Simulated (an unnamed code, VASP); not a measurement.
# Si (Si, zinc blende, strained to Si (110)) in two plane-wave programs

Wanted: the spread between two codes on one cell, functional and k mesh. The cell is taken from a series of runs on this material, whose earlier steps may have relaxed, scaled, displaced or heated it; both programs get it as it stands.

Program: the unnamed code. Level of theory: plane waves, with VASP 6.6.1 beside it; HSE06. Results are calculated unless marked as measured.

## 1. Starting point

It takes space group Imma (No. 74, orthorhombic). Conventional cell: a = 3.840 Å, b = 3.882 Å, c = 5.431 Å, α = 90.00°, β = 90.00°, γ = 90.00°. Si has 4 Si at 2.36 Å nearest.

## 2. The unnamed code: single point, HSE06

The unnamed code runs on its default PAW (the set named soft_2) files.

A single point takes one fixed geometry, so differences don't come from the geometry; what else differs is listed under the comparison.

input.yaml reads:

```yaml
crystal:
  lattice:
    - [3.8402969286, 0.0, 0.0]
    - [0.0, 5.431, 0.0]
    - [0.0, 0.0, 3.8823143689]
  atoms:
    - { symbol: Si, position: [0.0, 0.0007190237, 0.0] }
    - { symbol: Si, position: [0.5, 0.7492809763, 0.0] }
    - { symbol: Si, position: [0.5, 0.5007190237, 0.5] }
    - { symbol: Si, position: [0.0, 0.2492809763, 0.5] }
hamiltonian:
  xc: hse06
  pseudopotentials: { kind: paw, frozen_core: stored }
kpoints:
  mp_grid: { grid: [6, 4, 6] }
scf:
  occupations: { method: fixed }
  convergence: { dr2_threshold: 1.0e-09 }
output:
  eigenvalues: true
checkpoint:
  write: hse06.b.run
  compress: false
  write_wavefunctions: false
```

On the command line:

```bash
$ dft run input.yaml --threads 8 --pin off --max-ram 20480MiB --backend cpu --events-out ev --progress --plain --runs-dir out
```

Numbers of over 12 decimals in the logs are rounded to 6 here.

The log of the run:

```text
Engine: dft, x86_64-unknown-linux-gnu
Pseudopotentials: kind: paw
Pseudopotential: Si, paw, valence charge 4, recommended cutoff 420 eV (normal), Si.paw
Functional definition: HSE06
  parameter a = 0.25
  parameter omega = 0.11/bohr
  exchange = pbe_x - a*pbe_x_sr(omega) + a*exact_x_sr(omega)
  correlation = pbe_c
davidson cushion auto → on  (no smearing: the cushion is to keep the highest requested band from converging to the state above it; pin scf.eigensolver.cushion to override)
Crystal: 4 atoms, lattice volume = 80.972 Å³
Basis set: ecut = 420 eV, 1579 PW (Γ)
Bands: 12, of which v1, the nominal top of the filled ones, is band 8 counted from 1 (7 counted from 0)
Symmetry: 16 space group operations
Space group: Imma (ITA 74), of the structure as read, at distance tolerance 4.3e-5 Å
k-points: 48 of 144
Non-local potential: Si, projectors of the file, l = 0: 2, l = 1: 2, l = 2: 2
PAW form: soft (Blöchl's): semilocal exchange-correlation on the pseudo side does not see the compensation charge
PAW frozen core: Si, as the file was generated: the input asks for it (`frozen_core: stored`)
PAW one-centre angular grid: Si, 110 points (default); XC on 64 Gauss nodes
Initial density: superposition of atomic densities (neutral atoms: chi_scale 0, normalization atom), corrected by the library's trained network
Initial wavefunctions: pseudopotential atomic-orbital guess
Functional: x = pbe(κ = 0.804, μ = 0.219515), c = pbe(β = 0.066725), warm-up for x = pbe(κ = 0.804, μ = 0.219515) + 0.25 (exact − pbe) at short range (hse, ω = 0.207870 Å⁻¹), c = pbe(β = 0.066725); HSE06 as pw.x's `hse` composes it (authors' and Libxc's form: `xc: wpbeh`)
SCF iter   1: F=—  HF=-2543.218383 eV  |F-HF|=—  |Δ(HF+E_count)|=         —  Δρ=1.13e-3  dr2=5.67e-4  ethr=1.77e-3  ⟨swp⟩=8.1  Hψ=3296  notcnv=0
preconditioner: auto → none  [insulator: Δε(μ)=0.558 eV  Ē_g=7.903 eV  n_scr=14 (ndim 8)  ℏωp=16.5 eV  f_vac=0.000]
SCF iter   2: F=—  HF=-2543.219050 eV  |F-HF|=—  |Δ(HF+E_count)|=   6.67e-4  Δρ=4.90e-4  dr2=1.03e-4  ethr=3.55e-6  ⟨swp⟩=5.5  Hψ=2295  notcnv=0  defer=8
iter 3 solved again at ethr=1.80e-8 eV; its pass at ethr=6.41e-7 eV (dr2=2.88e-6 eV) is discarded
SCF iter   3: F=-2543.219146 eV  HF=-2543.219145 eV  |F-HF|=1.37e-6  |Δ(HF+E_count)|=   9.47e-5  Δρ=7.46e-5  dr2=2.84e-6  ethr=1.80e-8  ⟨swp⟩=3.8  Hψ=3145  notcnv=0  defer=25
SCF 1 stopped early in 3 iterations: F = -2543.219146 eV  dr2 = 2.84e-6
  greatest PAW one-centre occupation: 0.633 electrons in one spin orbital (limit 2), on the Si atom at site 3 (counted from 0), in its partial waves of l = 0
Initial density: handed on by an earlier stage of this run
Initial wavefunctions: those handed on with the density
Functional: x = pbe(κ = 0.804, μ = 0.219515) + 0.25 (exact − pbe) at short range (hse, ω = 0.207870 Å⁻¹), c = pbe(β = 0.066725); HSE06 as pw.x's `hse` composes it (authors' and Libxc's form: `xc: wpbeh`)
Exchange kernel: α = 0.2500, screened, ω = 0.2079 Å⁻¹, Wigner–Seitz truncation, v(0) = 1046.5557 eV·Å³, q-mesh 6×4×6, nearest image of the exchange supercell L = 21.72 Å, pair-density grid 18×24×18, without the augmentation charges, whose exchange is taken in its separable form by FFT convolution over the k-point mesh (sized by the pseudopotential files, 25×40×25 at the most), smooth part of the exact exchange by density-matrix convolution
Frozen-core exchange: fock
SCF iter   1: F=—  HF=-2545.162435 eV  |F-HF|=—  |Δ(HF+E_count)|=         —  Δρ=2.95e-3  dr2=5.54e-3  ethr=1.78e-7  ⟨swp⟩=8.5  Hψ=3986  notcnv=0
preconditioner: auto → none  [insulator: Δε(μ)=1.073 eV  Ē_g=9.125 eV  n_scr=14 (ndim 8)  ℏωp=16.5 eV  f_vac=0.000]
SCF iter   2: F=—  HF=-2545.160203 eV  |F-HF|=—  |Δ(HF+E_count)|=   2.23e-3  Δρ=1.36e-3  dr2=1.62e-3  ethr=1.78e-7  ⟨swp⟩=4.3  Hψ=2345  notcnv=0
SCF iter   3: F=—  HF=-2545.166067 eV  |F-HF|=—  |Δ(HF+E_count)|=   5.86e-3  Δρ=5.22e-4  dr2=1.72e-4  ethr=1.78e-7  ⟨swp⟩=5.0  Hψ=2616  notcnv=0
SCF iter   4: F=—  HF=-2545.166013 eV  |F-HF|=—  |Δ(HF+E_count)|=   5.42e-5  Δρ=5.82e-5  dr2=2.10e-5  ethr=1.78e-7  ⟨swp⟩=3.0  Hψ=1788  notcnv=0
SCF iter   5: F=—  HF=-2545.166206 eV  |F-HF|=—  |Δ(HF+E_count)|=   1.93e-4  Δρ=1.02e-4  dr2=8.11e-6  ethr=8.88e-9  ⟨swp⟩=5.0  Hψ=2580  notcnv=0  defer=3
SCF iter   6: F=-2545.166203 eV  HF=-2545.166203 eV  |F-HF|=8.55e-11  |Δ(HF+E_count)|=   3.04e-6  Δρ=1.37e-6  dr2=3.18e-7  ethr=8.88e-9  ⟨swp⟩=3.1  Hψ=1930  notcnv=0
SCF 2 stopped early in 6 iterations: F = -2545.166203 eV  dr2 = 3.18e-7
  greatest PAW one-centre occupation: 0.637 electrons in one spin orbital (limit 2), on the Si atom at site 3 (counted from 0), in its partial waves of l = 0
hybrid outer 1: dexx = +7.785e-3 eV, tail = 5.56e-6 eV
Exchange kernel: α = 0.2500, screened, ω = 0.2079 Å⁻¹, Wigner–Seitz truncation, v(0) = 1046.5557 eV·Å³, q-mesh 6×4×6, nearest image of the exchange supercell L = 21.72 Å, pair-density grid 18×24×18, without the augmentation charges, whose exchange is taken in its separable form by FFT convolution over the k-point mesh (sized by the pseudopotential files, 25×40×25 at the most), smooth part of the exact exchange by density-matrix convolution
Frozen-core exchange: fock
SCF iter   1: F=—  HF=-2545.166165 eV  |F-HF|=—  |Δ(HF+E_count)|=         —  Δρ=1.80e-5  dr2=2.48e-7  ethr=1.74e-7  ⟨swp⟩=2.4  Hψ=1373  notcnv=0
preconditioner: auto → none  [insulator: Δε(μ)=1.121 eV  Ē_g=9.141 eV  n_scr=14 (ndim 8)  ℏωp=16.5 eV  f_vac=0.000]
SCF iter   2: F=—  HF=-2545.166165 eV  |F-HF|=—  |Δ(HF+E_count)|=   2.22e-7  Δρ=9.01e-6  dr2=4.76e-8  ethr=1.31e-9  ⟨swp⟩=4.2  Hψ=2070  notcnv=0  defer=4
iter 3 solved again at ethr=1.87e-11 eV; its pass at ethr=2.35e-10 eV (dr2=2.99e-9 eV) is discarded
SCF iter   3: F=—  HF=-2545.166165 eV  |F-HF|=—  |Δ(HF+E_count)|=   1.02e-8  Δρ=3.79e-6  dr2=3.53e-9  ethr=1.87e-11  ⟨swp⟩=2.8  Hψ=2830  notcnv=0
SCF iter   4: F=-2545.166165 eV  HF=-2545.166165 eV  |F-HF|=2.27e-11  |Δ(HF+E_count)|=   1.07e-8  Δρ=4.02e-7  dr2=1.01e-10  ethr=1.78e-11  ⟨swp⟩=4.0  Hψ=1861  notcnv=0  defer=21
SCF 3 converged in 4 iterations: F = -2545.166165 eV  dr2 = 1.01e-10
hybrid outer 2: dexx = +2.991e-7 eV, tail = 1.14e-9 eV, Δε = 7.38e-4 eV (about 1.19e-5 eV left of the loop's levels)
the search or the solves at the SCF's close seem to have found levels that the self-consistency loop had missed (the run counts 1). By its estimate they hold under 1e-12 electrons; where the run keeps them, the occupations were computed again with them
hybrid SCF converged: 2 outer / 10 inner (+3 warm-up), last move |dexx| = 2.99e-7 eV, tail = 1.14e-9 eV
Stability not checked: this state was not tested for a lower state beside it, because the functional holds exact exchange (a hybrid, or Hartree-Fock), whose exchange loop this test does not read (fock_operator; see scf.lower_state_search)
Free energy (F): -2545.166165 eV
Frozen-core exchange: fock
Harris-Foulkes:  -2545.166165 eV  (|F-HF|=2.27e-11)
Internal energy: -2545.166165 eV  (E = F + TS)
E sigma→0 (E₀):  -2545.166165 eV
Fermi energy:    5.803564 eV
--- Per-component energies (eV) ---
  E_band       = 3.495606
  E_kinetic    = 161.270759
  E_local      = -109.146442  (includes V_loc(G=0)·N_el)
  E_nonlocal   = 101.095668
  E_hartree    = 30.194443
  E_xc         = -179.834051
  E_vxc        = -152.562252  (∫ρ·V_xc dr)
  E_exx        = -22.281412  (= α·E_x^exact, valence–valence)
  E_paw        = -2071.077788  (= ΣΔE_a)
  E_vpaw       = -12.988236  (= ΣTr[D̂ρ^β])
  E_aug_tail   = 0.000025  (compensation charges beyond the density's cutoff)
  E_ewald      = -455.387366
  E_smearing   = -0.000000  (= −TS)
  E_closure    = 0.000000  (closes the sum)
  Σ components = -2545.166165   (vs F -2545.166165, Δ=0.00e0)
--- Band table (eV; the first three rows and the last of 48) ---
  k-point 0: bands = [... 4 lower, 2.7046, 5.7023, 5.7962, 5.8036, 6.9579, 7.1233, 9.0179, 9.0507]
  k-point 1: bands = [... 4 lower, 2.9147, 4.0329, 4.8860, 5.6681, 7.3568, 8.8430, 9.4158, 9.4502]
  k-point 2: bands = [... 4 lower, 1.7013, 3.2123, 3.5090, 5.1764, 8.0229, 9.6293, 10.2152, 10.4091]
  k-point 47: bands = [... 4 lower, 1.6189, 1.6189, 1.6189, 1.6189, 10.8476, 10.8476, 10.8476, 10.8476]
```

Elapsed: 10 s, on 8 threads of Intel Xeon at 2.70GHz, shared host; peak memory 2.2 GiB.

In the SCF lines HF is the Harris–Foulkes energy and dr2 the Hartree energy of the density residual, in eV; the loop may stop once dr2 is under the threshold and the program's other checks hold. Hψ counts applications of the Hamiltonian.

## 3. VASP: single point, HSE06

The same cell, functional and mesh now go to VASP, with its own data sets.

Lines of VASP's logs that name or quote its potential files are left out.

The run reads the wave functions of an earlier VASP run, which isn't shown here.

INCAR reads:

```
SYSTEM = Si
PREC = Accurate
ENCUT = 400
EDIFF = 1E-06
NELM = 100
ISMEAR = 0
SIGMA = 0.01
LREAL = .FALSE.
ALGO = Normal
LHFCALC = .TRUE.
AEXX = 0.25
GGA = PE
HFSCREEN = 0.208
LASPH = .TRUE.
NBANDS = 14
PRECFOCK = Fast
LORBIT = 11
LWAVE = .FALSE.
LCHARG = .FALSE.
KPAR = 8
ISIF = 2
```

POSCAR reads:

```
Si
1.0
    3.8402969286      0.0000000000      0.0000000000
    0.0000000000      5.4310000000      0.0000000000
    0.0000000000      0.0000000000      3.8823143689
Si
4
Direct
    0.0000000000      0.0007190237      0.0000000000
    0.5000000000      0.7492809763      0.0000000000
    0.5000000000      0.5007190237      0.5000000000
    0.0000000000      0.2492809763      0.5000000000
```

KPOINTS reads:

```
Automatic mesh
0
Gamma
6 4 6
0 0 0
```

PAW data sets: Si (PBE family, release 64).

On the command line:

```bash
$ mpirun -np 8 vasp_std
```

The log of the run:

```text
[banner, memory and clock lines left out]
running    8 mpi-ranks, on    1 nodes
 distrk:  each k-point on    1 cores,    8 groups
 distr:  one band on    1 cores,    1 groups

 POSCAR found type information on POSCAR Si
 POSCAR found :  1 types and       4 ions
|                                                                             |
|           W    W    AA    RRRRR   N    N  II  N    N   GGGG   !!!           |
|           W    W   A  A   R    R  NN   N  II  NN   N  G    G  !!!           |
|           W    W  A    A  R    R  N N  N  II  N N  N  G       !!!           |
|           W WW W  AAAAAA  RRRRR   N  N N  II  N  N N  G  GGG   !            |
|           WW  WW  A    A  R   R   N   NN  II  N   NN  G    G                |
|           W    W  A    A  R    R  N    N  II  N    N   GGGG   !!!           |
|                                                                             |
|     For optimal performance we recommend to set                             |
|       NCORE = 2 up to number-of-cores-per-socket                            |
|     NCORE specifies how many cores store one orbital (NPAR=cpu/NCORE).      |
|     This setting can greatly improve the performance of VASP for DFT.       |
|     The default, NCORE=1 might be grossly inefficient on modern             |
|     multi-core architectures or massively parallel machines. Do your        |
|     Unfortunately you need to use the default for GW and RPA                |
|     calculations (for HF NCORE is supported but not extensively tested      |
|     yet).                                                                   |
|                                                                             |

 LDA part: xc-table for (Slater+PW92), standard interpolation
 found WAVECAR, reading the header
 POSCAR, INCAR and KPOINTS ok, starting setup
 FFT: planning ... GRIDC
 FFT: planning ... GRID_SOFT
 FFT: planning ... GRID
 reading WAVECAR
 the WAVECAR file was read successfully
 initial charge from wavefunction
 entering main loop
       N       E                     dE             d eps       ncg     rms          rms(c)
DAV:   1    -0.250816272115E+02   -0.25082E+02   -0.65957E-01  1344   0.576E+00    0.486E+00
DAV:   2    -0.250876336085E+02   -0.60064E-02   -0.22268E-02  1630   0.101E+00    0.316E+00
DAV:   3    -0.250867647858E+02    0.86882E-03   -0.39939E-04  1620   0.139E-01    0.188E+00
DAV:   4    -0.250863738943E+02    0.39089E-03   -0.84351E-05  1536   0.593E-02    0.109E+00
DAV:   5    -0.250862379037E+02    0.13599E-03   -0.33404E-05  1488   0.359E-02    0.623E-01
DAV:   6    -0.250861909883E+02    0.46915E-04   -0.13210E-05  1536   0.223E-02    0.354E-01
DAV:   7    -0.250861768687E+02    0.14120E-04   -0.42920E-06  1458   0.124E-02    0.202E-01
DAV:   8    -0.250861720093E+02    0.48594E-05   -0.15427E-06   774   0.763E-03    0.116E-01
DAV:   9    -0.250861705413E+02    0.14679E-05   -0.77264E-07   750   0.569E-03    0.649E-02
DAV:  10    -0.250861702451E+02    0.29627E-06   -0.25747E-07   744   0.338E-03
   1 F= -.25086170E+02 E0= -.25086170E+02  d E =-.132635E-19
```

Parts of OUTCAR (step 3):

```text
ion  position               nearest neighbor table
   1  0.000  0.001  0.000-   2 2.36   2 2.36   4 2.36   4 2.36
   2  0.500  0.749  0.000-   1 2.36   1 2.36   3 2.36   3 2.36
   3  0.500  0.501  0.500-   4 2.36   4 2.36   2 2.36   2 2.36
   4  0.000  0.249  0.500-   3 2.36   3 2.36   1 2.36   1 2.36

  LATTYP: Found a simple orthorhombic cell.
 ALAT       =     3.8402969286
 B/A-ratio  =     1.0109411957
 C/A-ratio  =     1.4142135624

 Subroutine GETGRP returns: Found  8 space group operations
 (whereof  4 operations were pure point group operations)

The static configuration has the point symmetry C_2v.
 The point group associated with its full space group is D_2h.

 Found     48 irreducible k-points:

   k-points           NKPTS =     48   k-points in BZ     NKDIM =    144   number of bands    NBANDS=     14

   dimension x,y,z NGX =    28 NGY =   36 NGZ =   28
   dimension x,y,z NGXF=    56 NGYF=   72 NGZF=   56

   ENCUT  =  400.0 eV  29.40 Ry    5.42 a.u.   6.26  8.86  6.33*2*pi/ulx,y,z

   NELECT =      16.0000    total number of electrons

 k-points in reciprocal lattice and weights: Automatic mesh
   0.00000000  0.00000000  0.00000000       0.007
   0.16666667  0.00000000  0.00000000       0.014
   0.33333333  0.00000000  0.00000000       0.014
   0.50000000  0.00000000  0.00000000       0.007
   0.00000000  0.25000000  0.00000000       0.014
   0.16666667  0.25000000  0.00000000       0.028
   0.33333333  0.25000000  0.00000000       0.028
   0.50000000  0.25000000  0.00000000       0.014
   0.00000000  0.50000000  0.00000000       0.007
[...]
0.33333333  0.50000000  0.50000000       0.014
   0.50000000  0.50000000  0.50000000       0.007

  exchange ACFDT corr.  =         0.00000000  see jH, gK, PRB 81, 115126

 average (electrostatic) potential at core
       1 -79.6704       2 -79.6704       3 -79.6704       4 -79.6704

 E-fermi :   5.4607

 k-point     1 :       0.0000    0.0000    0.0000
  band No.  band energies     occupation
    ...
      4       2.1572      2.00000
      5       2.3035      2.00000
      6       5.2988      2.00000
      7       5.3932      2.00000
      8       5.4010      2.00000
      9       6.5623      0.00000
     10       6.7284      0.00000
     11       8.6233      0.00000
     12       8.6556      0.00000
     13       8.7512      0.00000
    ...

 k-point     2 :       0.1667    0.0000    0.0000
  band No.  band energies     occupation
    ...
      4       1.2467      2.00000
      5       2.3737      2.00000
      6       3.7150      2.00000
      7       4.5249      2.00000
      8       5.1719      2.00000
      9       6.8024      0.00000
     10       8.6774      0.00000
     11       8.8992      0.00000
     12       8.9771      0.00000
     13       9.0686      0.00000
    ...

 k-point     3 :       0.3333    0.0000    0.0000
  band No.  band energies     occupation
    ...
      4       0.6224      2.00000
      5       1.3424      2.00000
      6       2.8544      2.00000
      7       2.9859      2.00000
      8       4.6891      2.00000
      9       7.4875      0.00000
     10       9.0955      0.00000
     11       9.7184      0.00000
     12       9.9364      0.00000
     13      11.9089      0.00000
    ...

  Total       -0.0783509     -0.3396608     -0.9646712      0.0000000      0.0000000      0.0000000
  in kB       -1.5503132     -6.7207958    -19.0877426      0.0000000      0.0000000      0.0000000
  external PRESSURE =      -9.1196172 kB  Pullay stress =       0.0000000 kB

  energy-cutoff  :      400.00
  volume of cell :       80.97
      direct lattice vectors                 reciprocal lattice vectors
     3.840296929  0.000000000  0.000000000     0.260396531  0.000000000  0.000000000
     0.000000000  5.431000000  0.000000000     0.000000000  0.184128153  0.000000000
     0.000000000  0.000000000  3.882314369     0.000000000  0.000000000  0.257578317

 POSITION                                       TOTAL-FORCE (eV/Angst)
 -----------------------------------------------------------------------------------
      0.00000      0.00391      0.00000         0.000000     -0.005879      0.000000
      1.92015      4.06934      0.00000         0.000000      0.005879      0.000000
      1.92015      2.71941      1.94116         0.000000     -0.005879     -0.000000
      0.00000      1.35384      1.94116         0.000000      0.005879      0.000000
 -----------------------------------------------------------------------------------
    total drift:                                0.000000      0.000000      0.000000

  FREE ENERGIE OF THE ION-ELECTRON SYSTEM (eV)
  ---------------------------------------------------
  free  energy   TOTEN  =       -25.0861702451 eV

  energy  without entropy=      -25.0861702451  energy(sigma->0) =      -25.08617025

 total charge
# of ion       s       p       d       tot
------------------------------------------
    1        0.759   0.956   0.000   1.715
    2        0.759   0.956   0.000   1.715
    3        0.759   0.956   0.000   1.715
    4        0.759   0.956   0.000   1.715
--------------------------------------------------
tot          3.037   3.822   0.000   6.860

[... 3 further parts left out ...]
```

The run ends at a pressure of -0.91 GPa, with forces up to 0.0059 eV/Å.

## 4. Side by side

Known differences besides the potentials themselves: exact exchange at q = 0 is treated differently, which shows on coarse meshes; fixed occupations in the unnamed code, narrow Gaussian smearing in VASP; the cutoff is 420 eV in the unnamed code and 400 eV in VASP; VASP takes a coarser grid for exact exchange (PRECFOCK = Fast). Total energies have different zeros and are not compared.

Both answers:

```
              quantity  unnamed  VASP  difference
gap on the k mesh (eV)   1.121  1.128      -0.007
```

A gap on the mesh is an upper bound, since the band edges may lie between its points.

## 5. What came out

| Property | Result |
| --- | --- |
| difference in gap on the k mesh (single point, HSE06) | -0.0073 eV |

In words: The difference in gap on the k mesh is -0.0073 eV (single point, HSE06), within the 0.08 eV picked in this series as the mark of a large difference. Such differences can come from data sets, numerical settings and the points named under the comparisons, not from the functional's error against experiment.

[Lines on the potential files, build, host, timing and source positions are cut from VASP's logs without a mark.]

[Logs are printed without paths, hosts, clocks, repeated set-up lines and the standing remarks that a program may print on its own settings, such as how far it seeks lower states.]

[Hosts, paths, dates, database ids (printed as entryN), source tags and the programs' standing remarks are cut or masked in the printed files.]

[VASP runs that did not converge can be left out without a line of their own.]
